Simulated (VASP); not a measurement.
Given:

```
CaF2
1.0
    0.00000     2.50369     2.50369
    2.50369     0.00000     2.50369
    2.50369     2.50369     0.00000
Ca F
1 2
Direct
  0.00000   0.00000   0.00000
  0.25000   0.25000   0.25000
  0.75000   0.75000   0.75000
```

Method: LDA (Ceperley-Alder, Perdew-Zunger), VASP's LDA PAW potentials (set 64) (plane waves; VASP). Run with 620 eV cut-off, 8×8×8 Γ-centred mesh, Gaussian smearing of 0.050 eV, potentials Ca_sv F.

Energy and stress use the plane-wave basis of the starting cell.

**Question.** The ions, cell shape and volume at an external pressure of 45.0 GPa are relaxed. Predict the relaxed structure.

**Answer.** 
```
CaF2
1.0
    0.00000     2.45461     2.45461
    2.45461     0.00000     2.45461
    2.45461     2.45461     0.00000
Ca F
1 2
Direct
  0.00000   0.00000   0.00000
  0.25000   0.25000   0.25000
  0.75000   0.75000   0.75000
```
Space group Fm-3m (225), at a tolerance of 0.03 Å.

**Question.** How do energy and volume change from the first to the last step?

**Answer.** The energy (σ→0) changes by +139.6 meV/atom and the volume by -5.8 %, in 4 ionic steps.

```
step  E(σ→0) (eV)  max force (eV/Å)  pressure (GPa)  volume (Å³)
----  -----------  ----------------  --------------  -----------
1        -18.4762             0.000           29.91        31.39
2        -17.1608             0.000           73.88        27.12
3        -18.0672             0.000           44.63        29.61
4        -18.0574             0.000           44.94        29.58
```

The compound is CaF2 in the fluorite structure. This run relaxes it under an external pressure of 45 GPa. Symmetry was kept, so distortions that lower it aren't found. Real CaF2 turns into the denser cotunnite structure at much lower pressure, so fluorite isn't the stable phase here.
